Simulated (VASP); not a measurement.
VASP ran on this input.

**POSCAR**
```
MnAs
10.6112020
  0.3367682453   0.0000000000   0.0000000000
 -0.1683841226   0.2916498333   0.0000000000
  0.0000000000   0.0000000000   0.4999999797
Mn As
2 2
Cart
  0.0000000000   0.0000000000   0.0000000000
  0.0000000000   0.0000000000   0.2499999899
 -0.0000001684   0.1944333194   0.1249999949
  0.1683842910   0.0972165139   0.3749999848
```

INCAR:
```
! general
SYSTEM   =  MnAs
PREC     =  Accurate
ENCUT    =  400
LREAL    =  .False.
LASPH    =  .True.

! electronic loop
EDIFF    =  1E-7
NELM     =  100
ALGO     =  Normal
LMAXMIX  =  4

! smearing
ISMEAR   =  -5

! functional
GGA      =  PS

! spin
ISPIN    =  2
MAGMOM   =  2*2.4 2*-0.1

! ions
ISIF     =  2

! output
LWAVE    =  .False.
LCHARG   =  .True.
LORBIT   =  11
NEDOS    =  601

! other
LEFG     =  .True.
```

### KPOINTS
```
Automatic mesh
0
G
  11 11 7
```

POTCAR, in this order: Mn_pv As (PBE.64 set). Program: vasp_std.

### Question
Translate this PBEsol calculation to the unnamed code.

### Answer
One equivalent input (not run):
Unnamed-code input:
```yaml
crystal:
  lattice:
    - [3.5735159, 0.0000000, 0.0000000]
    - [-1.7867579, 3.0947553, 0.0000000]
    - [0.0000000, 0.0000000, 5.3056008]
  atoms:
    - { symbol: Mn, position: [0.0000000, 0.0000000, 0.0000000], spin: 2.4 }
    - { symbol: Mn, position: [0.0000000, 0.0000000, 0.5000000], spin: 2.4 }
    - { symbol: As, position: [0.3333330, 0.6666670, 0.2500000], spin: -0.1 }
    - { symbol: As, position: [0.6666670, 0.3333330, 0.7500000], spin: -0.1 }
kpoints:
  mp_grid: { grid: [11, 11, 7] }
hamiltonian:
  xc: pbesol
  pseudopotentials: { kind: paw }
magnetization: { spin_polarized: true }
scf:
  occupations: { method: tetrahedron }
  max_iter: 100
output: { forces: true, stress: true, eigenvalues: true }
```
What does not carry over: each code has its own PAW files, so the cut-off isn't converted (ENCUT is set for VASP's; basis.ecutwfc is left out, and the unnamed code then takes the one that its files recommend); the unnamed code stops its SCF on the density residual and VASP on the energy change (EDIFF); the field gradients of LEFG aren't asked of the other code.

The structure was generated: MnAs was put into the NiAs type type (P6_3/mmc), which need not be its known phase. It was relaxed first, which changed the volume by -30 %.
